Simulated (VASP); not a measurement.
A convergence study with VASP on TiCo (CsCl type): a few settings are varied, all else stays as given below, so the limit is that of these other settings. The cell's lengths are 1 % over those of the tabulated start and one atom is moved, so it is off equilibrium.

```
CoTi
1.0
    3.01990     0.00000     0.00000
    0.00000     3.01990     0.00000
    0.00000     0.00000     3.01990
Ti Co
1 1
Cartesian
  0.00000   0.00000   0.00000
  1.57055   1.50995   1.50995
```

Calculation: PBE GGA, VASP's PBE PAW potentials (set 64) (plane waves; VASP). The last row used: 550 eV cut-off, 10×10×10 Γ-centred mesh, first-order Methfessel-Paxton smearing of 0.10 eV, potentials Ti_sv Co.

```tsv
setting	E (eV/atom)	pressure (GPa)	largest force (eV/Å)	electronic steps
ALGO = Normal, EDIFF = 1E-2	-7.8001	-13.91	0.205	10
ALGO = Normal, EDIFF = 1E-3	-7.7979	-8.97	0.217	13
ALGO = Normal, EDIFF = 1E-4	-7.7980	-7.77	0.217	14
ALGO = Normal, EDIFF = 1E-5	-7.7980	-7.77	0.217	14
ALGO = Normal, EDIFF = 1E-6	-7.7980	-8.10	0.217	15
ALGO = Normal, EDIFF = 1E-7	-7.7980	-8.06	0.217	17
ALGO = Normal, EDIFF = 1E-8	-7.7980	-8.06	0.217	18
ALGO = Normal, EDIFF = 1E-9	-7.7980	-8.06	0.217	21
ALGO = Fast, EDIFF = 1E-2	-7.7969	-21.89	0.239	11
ALGO = Fast, EDIFF = 1E-3	-7.7978	-9.23	0.219	13
ALGO = Fast, EDIFF = 1E-4	-7.7979	-7.36	0.218	15
ALGO = Fast, EDIFF = 1E-5	-7.7979	-8.07	0.219	18
ALGO = Fast, EDIFF = 1E-6	-7.7979	-8.03	0.218	22
ALGO = All, EDIFF = 1E-3	-7.7973	-7.79	0.218	17
ALGO = All, EDIFF = 1E-4	-7.7979	-7.94	0.218	22
ALGO = All, EDIFF = 1E-5	-7.7979	-7.97	0.218	25
ALGO = All, EDIFF = 1E-6	-7.7980	-8.10	0.217	31
ALGO = All, EDIFF = 1E-7	-7.7980	-8.06	0.217	41
ALGO = All, EDIFF = 1E-8	-7.7980	-8.07	0.217	46
ALGO = All, EDIFF = 1E-9	-7.7980	-8.06	0.217	66
```

Left out are rungs that failed or repeat a setting and relaxations that didn't move; long series are thinned to 24 rows.

The compound is TiCo in the CsCl type structure. The cell was not relaxed at this level, it is distorted from the ideal structure. The run is not spin-polarised, so no magnetic state was tried. The electron count is odd and the run is not spin-polarised, which forces a metal.
